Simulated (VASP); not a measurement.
OSZICAR of a VASP run on CdS (zinc blende):

**OSZICAR**
```
       N       E                     dE             d eps       ncg     rms          rms(c)
DAV:   1     0.940217469884E+02    0.94022E+02   -0.81227E+03  2688   0.103E+03
DAV:   2    -0.276557006637E+01   -0.96787E+02   -0.92859E+02  3050   0.274E+02
DAV:   3    -0.661713282658E+01   -0.38516E+01   -0.38432E+01  3075   0.572E+01
DAV:   4    -0.664383855107E+01   -0.26706E-01   -0.26702E-01  3000   0.469E+00
DAV:   5    -0.664422972990E+01   -0.39118E-03   -0.39118E-03  3145   0.547E-01    0.864E+00
DAV:   6    -0.611707992873E+01    0.52715E+00   -0.10463E+00  3689   0.143E+01    0.675E+00
DAV:   7    -0.609695505948E+01    0.20125E-01   -0.22435E-01  2705   0.379E+00    0.329E+00
DAV:   8    -0.609707666755E+01   -0.12161E-03   -0.22354E-02  2860   0.229E+00    0.325E-01
DAV:   9    -0.609684988356E+01    0.22678E-03   -0.30621E-03  3175   0.948E-01    0.849E-02
DAV:  10    -0.609698665006E+01   -0.13677E-03   -0.30455E-04  2735   0.192E-01    0.765E-02
DAV:  11    -0.609705884764E+01   -0.72198E-04   -0.10820E-04  2673   0.121E-01    0.237E-02
DAV:  12    -0.609705279108E+01    0.60566E-05   -0.51126E-05  3123   0.103E-01    0.871E-03
DAV:  13    -0.609705385822E+01   -0.10671E-05   -0.46051E-06  2690   0.188E-02    0.438E-03
DAV:  14    -0.609705384412E+01    0.14095E-07   -0.12418E-07  1475   0.317E-03
   1 F= -.60970538E+01 E0= -.60970538E+01  d E =-.182313E-16
```

Problem. Which electronic solver shows in the log?

Solution. It is blocked Davidson (ALGO = Normal, or the opening steps of other solvers). The INCAR had ALGO = Normal.

Problem. Can the final energy be trusted as converged?

Solution. The run converged. It stopped with EDIFF = 1E-6, NELM = 100 (PBE GGA, plane waves, VASP's PBE PAW potentials (set 64)).

The compound is CdS in the zinc blende structure, a metastable form; wurtzite is the usual one. The cell was not relaxed at this level: it is strained from cubic to face-centred orthorhombic, and atoms are displaced from their ideal sites. The energy is therefore not that of ideal zinc blende.
